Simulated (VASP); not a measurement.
Output of a VASP run:

File OUTCAR:
```
 ion  position               nearest neighbor table
   1  0.250  0.250  0.250-   3 2.73   3 2.73   3 2.73   3 2.73
   2  0.750  0.750  0.750-   3 2.73   3 2.73   3 2.73   3 2.73
   3  0.000  0.000  0.000-   2 2.73   2 2.73   2 2.73   1 2.73   2 2.73   1 2.73   1 2.73   1 2.73
  LATTYP: Found a face centered cubic cell.
 ALAT       =     6.3110861862
 Subroutine PRICEL returns:
 Original cell was already a primitive cell.
 Subroutine GETGRP returns: Found 48 space group operations
The static configuration has the point symmetry O_h .
The dynamic configuration has the point symmetry O_h .
 Subroutine INISYM returns: Found 48 space group operations
 Subroutine IBZKPT returns following result:
 Found     16 irreducible k-points:

 Following reciprocal coordinates:
            Coordinates               Weight
  0.000000  0.000000  0.000000      1.000000
  0.166667  0.000000  0.000000      8.000000
  0.333333  0.000000  0.000000      8.000000
  0.500000  0.000000  0.000000      4.000000
  0.166667  0.166667  0.000000      6.000000
  0.333333  0.166667  0.000000     24.000000
  0.500000  0.166667  0.000000     24.000000
 -0.333333  0.166667  0.000000     24.000000
 -0.166667  0.166667  0.000000     12.000000
  0.333333  0.333333  0.000000      6.000000
  0.500000  0.333333  0.000000     24.000000
 -0.333333  0.333333  0.000000     12.000000
  0.500000  0.500000  0.000000      3.000000
  0.500000  0.333333  0.166667     24.000000
 -0.333333  0.333333  0.166667     24.000000
 -0.333333  0.500000  0.166667     12.000000
   k-points           NKPTS =     16   k-points in BZ     NKDIM =     16   number of bands    NBANDS=     14
   number of dos      NEDOS =    301   number of ions     NIONS =      3
   total plane-waves  NPLWV =  46656
   dimension x,y,z NGX =    36 NGY =   36 NGZ =   36
   dimension x,y,z NGXF=    72 NGYF=   72 NGZF=   72
   ions per type =               2   1
   PREC   = accura    normal or accurate (medium, high low for compatibility)
   ISTART =      0    job   : 0-new  1-cont  2-samecut
   ICHARG =      2    charge: 1-file 2-atom 10-const
   ISPIN  =      1    spin polarized calculation?
   LNONCOLLINEAR =      F non collinear calculations
   LSORBIT =      F    spin-orbit coupling
   INIWAV =      1    electr: 0-lowe 1-rand  2-diag
   ENCUT  =  520.0 eV  38.22 Ry    6.18 a.u.   8.30  8.30  8.30*2*pi/ulx,y,z
   NELM   =    100;   NELMIN=  2; NELMDL= -5     # of ELM steps
   EDIFF  = 0.1E-06   stopping-criterion for ELM
   LREAL  =      F    real-space projection
   NLSPLINE    = F    spline interpolate recip. space projectors
   LMAXMIX     =    2 max onsite mixed and CHGCAR
   VOSKOWN=      0    Vosko Wilk Nusair interpolation
   EDIFFG = 0.1E-05   stopping-criterion for IOM
   NSW    =      0    number of steps for IOM
   NBLOCK =      1;   KBLOCK =      1    inner block; outer block
   IBRION =     -1    ionic relax: 0-MD 1-quasi-New 2-CG
   NFREE  =      0    steps in history (QN), initial steepest desc. (CG)
   ISIF   =      2    stress and relaxation
   ISYM   =      2    0-nonsym 1-usesym 2-fastsym
   TEIN   =    0.0    initial temperature
   TEBEG  =    0.0;   TEEND  =   0.0 temperature during run
   SMASS  =  -3.00    Nose mass-parameter (am)
   PSTRESS=    0.0 pullay stress
   NELECT =      20.0000    total number of electrons
   EFERMI =   0.00;   METHOD = LEGACY
   ISMEAR =     0;   SIGMA  =   0.05  broadening in eV -4-tet -1-fermi 0-gaus
   IALGO  =     38    algorithm
   LDIAG  =      T    sub-space diagonalisation (order eigenvalues)
   IMIX   =      4    mixing-type and parameters
     AMIX     =   0.40;   BMIX     =  1.00
     AMIX_MAG =   1.60;   BMIX_MAG =  1.00
     AMIN     =   0.10
   GGA     = PE    functional components
   VOSKOWN =     0    Vosko Wilk Nusair interpolation
   LHFCALC =     F    Hartree Fock is set to
   LHFONE  =     F    Hartree Fock one center treatment
   AEXX    =    0.0000 exact exchange contribution
   IVDW    =    11    specifies the selected vdW correction
   LEPSILON=     F    determine dielectric tensor
...
```

OSZICAR:
```
       N       E                     dE             d eps       ncg     rms          rms(c)
DAV:   1     0.149734130784E+03    0.14973E+03   -0.10903E+04   448   0.160E+03
DAV:   2     0.119016347527E+00   -0.14962E+03   -0.14716E+03   496   0.374E+02
DAV:   3    -0.104827789873E+02   -0.10602E+02   -0.10560E+02   514   0.993E+01
DAV:   4    -0.107082016822E+02   -0.22542E+00   -0.22514E+00   544   0.154E+01
DAV:   5    -0.107129468022E+02   -0.47451E-02   -0.47448E-02   560   0.223E+00    0.384E+00
DAV:   6    -0.992585706465E+01    0.78709E+00   -0.16674E+00   556   0.699E+00    0.324E+00
DAV:   7    -0.986605278956E+01    0.59804E-01   -0.26399E-01   490   0.273E+00    0.206E+00
DAV:   8    -0.987409624026E+01   -0.80435E-02   -0.14699E-02   460   0.129E+00    0.427E-01
DAV:   9    -0.987474907645E+01   -0.65284E-03   -0.19469E-03   604   0.416E-01    0.177E-01
DAV:  10    -0.987579604118E+01   -0.10470E-02   -0.10821E-03   448   0.200E-01    0.447E-02
DAV:  11    -0.987584155411E+01   -0.45513E-04   -0.77158E-05   484   0.920E-02    0.329E-02
DAV:  12    -0.987584704785E+01   -0.54937E-05   -0.16993E-05   490   0.258E-02    0.223E-02
DAV:  13    -0.987584601850E+01    0.10294E-05   -0.25309E-06   544   0.110E-02    0.387E-03
DAV:  14    -0.987584617585E+01   -0.15735E-06   -0.31911E-07   460   0.293E-03    0.158E-03
DAV:  15    -0.987584621481E+01   -0.38962E-07   -0.13934E-08   308   0.756E-04
   1 F= -.10546809E+02 E0= -.10546809E+02  d E =-.104246E-19
```

File OUTCAR:
```
------------------------ aborting loop because EDIFF is reached ----------------------------------------
 Edisp (eV)   -0.67096
  FORCE on cell =-STRESS in cart. coord.  units (eV):
  Direction    XX          YY          ZZ          XY          YZ          ZX
  --------------------------------------------------------------------------------------
  Total       0.92604     0.92604     0.92604     0.00000     0.00000    -0.00000
  in kB      23.60960    23.60960    23.60960     0.00000     0.00000    -0.00000
  external pressure =       23.61 kB  Pullay stress =        0.00 kB
  volume of cell :       62.84
      direct lattice vectors                 reciprocal lattice vectors
     0.000000000  3.155543093  3.155543093    -0.158451330  0.158451330  0.158451330
     3.155543093  0.000000000  3.155543093     0.158451330 -0.158451330  0.158451330
     3.155543093  3.155543093  0.000000000     0.158451330  0.158451330 -0.158451330
 POSITION                                       TOTAL-FORCE (eV/Angst)
 -----------------------------------------------------------------------------------
      1.57777      1.57777      1.57777         0.000000      0.000000     -0.000000
      4.73331      4.73331      4.73331        -0.000000     -0.000000      0.000000
      0.00000      0.00000      0.00000        -0.000000     -0.000000     -0.000000
 -----------------------------------------------------------------------------------
    total drift:                                0.000000      0.000000      0.000000
  FREE ENERGIE OF THE ION-ELECTRON SYSTEM (eV)
  ---------------------------------------------------
  free  energy   TOTEN  =       -10.5468093035 eV

  energy  without entropy=      -10.5468093035  energy(sigma->0) =      -10.54680930
```
(Selected blocks of OUTCAR.)

POSCAR:
```
Na2S
1
    0.0000000000     3.1555430931     3.1555430931
    3.1555430931     0.0000000000     3.1555430931
    3.1555430931     3.1555430931     0.0000000000
Na S
2 1
Direct
  0.2500000000   0.2500000000   0.2500000000
  0.7500000000   0.7500000000   0.7500000000
  1.0000000000   0.0000000000   0.0000000000
```

**Question.** Reconstruct the remaining input files.

**Answer.** One answer among several that fit: the input of the run itself, PBE GGA with D3 dispersion (zero damping), plane waves, VASP's PBE PAW potentials (set 64).

KPOINTS:
```
Automatic mesh
0
Gamma
6 6 6
0 0 0
```

INCAR:
```
LWAVE  =  F
NELM  =  100   # most electronic steps
ALGO  =  Normal   # blocked Davidson
LASPH  =  T
LREAL  =  F   # projection in real space or not
ENCUT  =  520   # plane-wave cut-off (eV)
LCHARG  =  F
ISIF  =  2   # forces and stress, cell fixed
EDIFF  =  1E-7   # SCF stop (eV)
PREC  =  Accurate
IVDW  =  11
SIGMA  =  0.05   # width (eV)
GGA  =  PE
ISMEAR  =  0   # Gaussian
SYSTEM  =  Na2S
```

POTCAR, in this order: Na_pv S (PBE.64 set). Program: vasp_std.

The compound is Na2S in the antifluorite structure. This cell is one point of a volume scan, at 0.94 of the reference volume.
